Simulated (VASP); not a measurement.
Method: PBEsol GGA, VASP's PBE PAW potentials (set 64) (plane waves; VASP).

VASP input:

INCAR:
```
SYSTEM  =  TlCl
PREC  =  Accurate; ENCUT  =  520; LREAL  =  .False.
LASPH  =  .True.
EDIFF  =  1E-7; NELM  =  100; ALGO  =  Normal
LMAXMIX  =  4
ISMEAR  =  0; SIGMA  =  0.05
GGA  =  PS
ISIF  =  2
LWAVE  =  .False.; LCHARG  =  .False.
```

File KPOINTS:
```
Automatic mesh
0
G
 7 7 7
0 0 0
```

POSCAR:
```
TlCl
1
    3.7292195311     0.0000000000     0.0000000000
    0.0000000000     3.7292195311     0.0000000000
    0.0000000000     0.0000000000     3.7292195311
Tl Cl
1 1
Direct
  0.0000000000   0.0000000000   0.0000000000
  0.5000000000   0.5000000000   0.5000000000
```

POTCAR, in this order: Tl_d Cl (PBE.64 set). Program: vasp_std.

Question: What will the output report for the number of irreducible k-points (NKPTS), largest plane-wave count, number of space-group operations, FFT grid (NGX, NGY, NGZ)?

Answer: 
The number of irreducible k-points (NKPTS) is 20, the largest plane-wave count is 1409 and the number of space-group operations is 48. The FFT grid (NGX, NGY, NGZ) is 28 × 28 × 28.

The compound is TlCl in the CsCl type structure. This cell is one point of a volume scan, at 0.97 of the reference volume.
